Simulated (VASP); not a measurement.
# MgTe (F-43m) in VASP: single point with LDA

Aim: the single point of MgTe with LDA.

Everything below comes from runs of VASP 6.6.1. Logs are shortened: lines on timing, memory, paths and dates and some standing lists are left out, and cuts for length are marked.

**1. The cell of the first run**

The structure is cubic, space group F-43m (No. 216). Conventional cell: a = 6.380 Å, b = 6.380 Å, c = 6.380 Å, α = 90.00°, β = 90.00°, γ = 90.00°. Mg (site symmetry -43m) has 4 Te at 2.76 Å within 3.6 Å. Te (site symmetry -43m) has 4 Mg at 2.76 Å within 3.6 Å.

**2. Single point, LDA**

INCAR

```
ALGO     = Normal         # electronic algorithm
EDIFF    = 1E-6           # SCF threshold, eV
ENCUT    = 600            # plane-wave cutoff, eV
GGA_COMPAT= False        
ISIF     = 2              # what is computed and relaxed
ISMEAR   = 0              # smearing method
LASPH    = True           # aspherical terms in the spheres
LCHARG   = False          # write CHGCAR
LREAL    = False          # projectors in reciprocal space
LWAVE    = False          # write WAVECAR
NBANDS   = 16             # bands
NELM     = 120            # most SCF steps
PREC     = Accurate       # precision mode
SIGMA    = 0.01           # smearing width, eV
```

KPOINTS

```
k-points
0
Gamma
  6 6 4
```

POSCAR

```
MgTe
1.0
    4.5113412640      0.0000000000      0.0000000000
    0.0000000000      4.5113412640      0.0000000000
    0.0000000000      0.0000000000      6.3800000000
Mg Te
2 2
Direct
    0.0000000000      0.0000000000      0.0000000000
    0.5000000000      0.5000000000      0.5000000000
    0.5000000000      0.0000000000      0.2500000000
    0.0000000000      0.5000000000      0.7500000000
```

Potentials or basis: VASP PAW LDA potentials, release 64 (Mg, Te).

Launch:

```bash
> cat potpaw_LDA.64/Mg/POTCAR potpaw_LDA.64/Te/POTCAR > POTCAR
> mpirun -np 1 vasp_std > vasp.out
```

OUTCAR:

```text
EDIFF = 1E-6
   ENCUT = 600
   ISIF = 2
   ISMEAR = 0
   LASPH = True
   LREAL = False
   NELM = 120
   PREC = Accurate

 ion  position               nearest neighbor table
   1  0.000  0.000  0.000-   3 2.76   4 2.76   4 2.76   3 2.76
   2  0.500  0.500  0.500-   3 2.76   4 2.76   3 2.76   4 2.76
   3  0.500  0.000  0.250-   1 2.76   2 2.76   2 2.76   1 2.76
   4  0.000  0.500  0.750-   1 2.76   2 2.76   1 2.76   2 2.76

  LATTYP: Found a simple tetragonal cell.
 ALAT       =     4.5113412640
 C/A-ratio  =     1.4142135624

  Lattice vectors:

 A1 = (   4.5113412640,   0.0000000000,   0.0000000000)
 A2 = (   0.0000000000,   4.5113412640,   0.0000000000)
 A3 = (   0.0000000000,   0.0000000000,   6.3800000000)

Analysis of symmetry for initial positions (statically):
=====================================================================
 Subroutine PRICEL returns following result:

  LATTYP: Found a face centered cubic cell.
 ALAT       =     6.3800000000

  Lattice vectors:

 A1 = (  -2.2556706320,  -2.2556706320,  -3.1900000000)
 A2 = (   2.2556706320,  -2.2556706320,  -3.1900000000)
 A3 = (   0.0000000000,  -4.5113412640,  -0.0000000000)

   2 primitive cells build up your supercell.

 Routine SETGRP: Setting up the symmetry group for a
 simple tetragonal supercell.

 Subroutine GETGRP returns: Found  8 space group operations
 (whereof  8 operations were pure point group operations)
 out of a pool of 16 trial point group operations.

The static configuration has the point symmetry D_2d.

Analysis of symmetry for dynamics (positions and initial velocities):
=====================================================================
 Subroutine PRICEL returns following result:

  LATTYP: Found a face centered cubic cell.
 ALAT       =     6.3800000000

  Lattice vectors:

 A1 = (  -2.2556706320,  -2.2556706320,  -3.1900000000)
 A2 = (   2.2556706320,  -2.2556706320,  -3.1900000000)
 A3 = (   0.0000000000,  -4.5113412640,  -0.0000000000)

   2 primitive cells build up your supercell.

 Routine SETGRP: Setting up the symmetry group for a
 simple tetragonal supercell.

 Subroutine GETGRP returns: Found  8 space group operations
[... 93 lines left out ...]
 SYSTEM =  unknown system
   PREC   = accura    normal or accurate (medium, high low for compatibility)
   ISTART =      0    job   : 0-new  1-cont  2-samecut
   ICHARG =      2    charge: 1-file 2-atom 10-const
   ISPIN  =      1    spin polarized calculation?
   LNONCOLLINEAR =      F non collinear calculations
   LSORBIT =      F    spin-orbit coupling
   LASPH  =      T    aspherical Exc in radial PAW
   ENCUT  =  600.0 eV  44.10 Ry    6.64 a.u.   9.01  9.01 12.74*2*pi/ulx,y,z
   NELM   =    120;   NELMIN=  2; NELMDL= -5     # of ELM steps
   EDIFF  = 0.1E-05   stopping-criterion for ELM
   LREAL  =      F    real-space projection
   EDIFFG = 0.1E-04   stopping-criterion for IOM
   NSW    =      0    number of steps for IOM
   IBRION =     -1    ionic relax: 0-MD 1-quasi-New 2-CG
   NFREE  =      0    steps in history (QN), initial steepest desc. (CG)
   ISIF   =      2    stress and relaxation
   ISYM   =      2    0-nonsym 1-usesym 2-fastsym
   POTIM  = 0.5000    time-step for ionic-motion
   TEBEG  =    0.0;   TEEND  =   0.0 temperature during run
   PSTRESS=    0.0 pullay stress
   NELECT =      16.0000    total number of electrons
   NUPDOWN=      -1.0000    fix difference up-down
   EMIN   =  10.00;   EMAX   =-10.00  energy-range for DOS
   EFERMI =   0.00;   METHOD = LEGACY
   ISMEAR =     0;   SIGMA  =   0.01  broadening in eV -4-tet -1-fermi 0-gaus
   EFERMI_NEDOS =   21; number of points for ismear=-14 and -15
   IALGO  =     38    algorithm
   IMIX   =      4    mixing-type and parameters
     AMIX     =   0.40;   BMIX     =  1.00
     AMIX_MAG =   1.60;   BMIX_MAG =  1.00
  volume/ion in A,a.u.               =      32.46       219.06
  Fermi-wavevector in a.u.,A,eV,Ry     =   0.814650  1.539464  9.029559  0.663654
  Thomas-Fermi vector in A             =   1.924595
   LORBIT       =      0    0 simple, 1 ext, 2 COOP (PROOUT), +10 PAW based schemes
   GGA     = CA    functional components
   LHFCALC =     F    Hartree Fock is set to
   AEXX    =    0.0000 exact exchange contribution
   IVDW    =     0    specifies the selected vdW correction
   LEPSILON=     F    determine dielectric tensor
   LRPA    =     F    only Hartree local field effects (RPA)
 non-spin polarized calculation
 Gauss-broadening in eV      SIGMA  =   0.01
  energy-cutoff  :      600.00
  volume of cell :      129.85
 maximum number of plane-waves:      4400
   NGX = 19   NGY = 19   NGZ = 25

 number of electron      16.0000000 magnetization

 Free energy of the ion-electron system (eV)
  ---------------------------------------------------
  ext. energy  EPLUGINS =         0.00000000
  ---------------------------------------------------
  free energy    TOTEN  =       -14.61197143 eV

  energy without entropy =      -14.61197143  energy(sigma->0) =      -14.61197143

 E-fermi :   2.0995     XC(G=0):  -8.2822

 val. band max:        1.9956210583   @ k =   0.0000   0.0000   0.0000
 cond. band min:       4.3764656389   @ k =   0.0000   0.0000   0.0000
 fundamental gap:      2.3808445807
 Fermi energy:         2.0995073108

 k-point     1 :       0.0000    0.0000    0.0000
  band No.  band energies     occupation
      1      -8.3788      2.00000
      2      -7.5191      2.00000
      3      -1.2084      2.00000
      4       0.7412      2.00000
      5       0.7412      2.00000
      6       1.9955      2.00000
[... 433 lines left out ...]
      3      -1.4048      2.00000
      4      -1.4048      2.00000
      5       1.5541      2.00000
      6       1.5541      2.00000
[... 8 lines left out ...]
     15       9.2255      0.00000
     16       9.2255      0.00000

 [... further k-points ...]
[... 5 lines left out ...]
  --------------------------------------------------------------------------------------
  -------------------------------------------------------------------------------------
  Total       -0.1809477     -0.1809477     -0.1944781      0.0000000      0.0000000     -0.0000000
  in kB       -2.2327063     -2.2327063     -2.3996575      0.0000000      0.0000000     -0.0000000
  external PRESSURE =      -2.2883567 kB  Pullay stress =       0.0000000 kB

 VOLUME and BASIS-vectors are now :
 -----------------------------------------------------------------------------
  energy-cutoff  :      600.00
  volume of cell :      129.85
      direct lattice vectors                 reciprocal lattice vectors
     4.511341264  0.000000000  0.000000000     0.221663568  0.000000000  0.000000000
     0.000000000  4.511341264  0.000000000     0.000000000  0.221663568  0.000000000
     0.000000000  0.000000000  6.380000000     0.000000000  0.000000000  0.156739812

 POSITION                                       TOTAL-FORCE (eV/Angst)
 -----------------------------------------------------------------------------------
      0.00000      0.00000      0.00000        -0.000000      0.000000     -0.000000
      2.25567      2.25567      3.19000         0.000000      0.000000     -0.000000
      2.25567      0.00000      1.59500        -0.000000     -0.000000     -0.000000
      0.00000      2.25567      4.78500        -0.000000     -0.000000      0.000000
 -----------------------------------------------------------------------------------
    total drift:                               -0.000000     -0.000000      0.000000

  FREE ENERGIE OF THE ION-ELECTRON SYSTEM (eV)
  ---------------------------------------------------
  free  energy   TOTEN  =       -14.6119714310 eV

  energy  without entropy=      -14.6119714310  energy(sigma->0) =      -14.61197143
```

OSZICAR:

```text
N       E                     dE             d eps       ncg     rms          rms(c)
DAV:   1     0.566172205553E+02    0.56617E+02   -0.58165E+03   960   0.856E+02
DAV:   2    -0.101009032234E+02   -0.66718E+02   -0.60313E+02  1376   0.118E+02
DAV:   3    -0.149973109759E+02   -0.48964E+01   -0.48763E+01  1280   0.347E+01
DAV:   4    -0.150896523667E+02   -0.92341E-01   -0.92336E-01  1304   0.567E+00
DAV:   5    -0.150906375565E+02   -0.98519E-03   -0.98519E-03  1328   0.558E-01    0.420E+00
DAV:   6    -0.146942162955E+02    0.39642E+00   -0.41472E-01  1072   0.265E+00    0.270E+00
DAV:   7    -0.146147342594E+02    0.79482E-01   -0.26904E-01  1192   0.210E+00    0.116E+00
DAV:   8    -0.146119564442E+02    0.27778E-02   -0.14876E-02  1072   0.578E-01    0.166E-01
DAV:   9    -0.146119456045E+02    0.10840E-04   -0.46525E-04  1192   0.124E-01    0.944E-02
DAV:  10    -0.146119724124E+02   -0.26808E-04   -0.44274E-05  1128   0.358E-02    0.171E-02
DAV:  11    -0.146119714310E+02    0.98135E-06   -0.99294E-06  1232   0.135E-02
   1 F= -.14611971E+02 E0= -.14611971E+02  d E =-.148822E-50
```

Run time: 23 s. Hardware: 1 thread of Intel Xeon 6975P-C (Granite Rapids), shared host; peak memory 0.25 GiB.

Results:

* Free energy: -14.6120 eV
* Pressure: -0.2 GPa
* Band gap on the k mesh: 2.38 eV

Caveat: spin-orbit coupling is left out, which moves the levels of the heavy elements. A k mesh can miss the band edges.
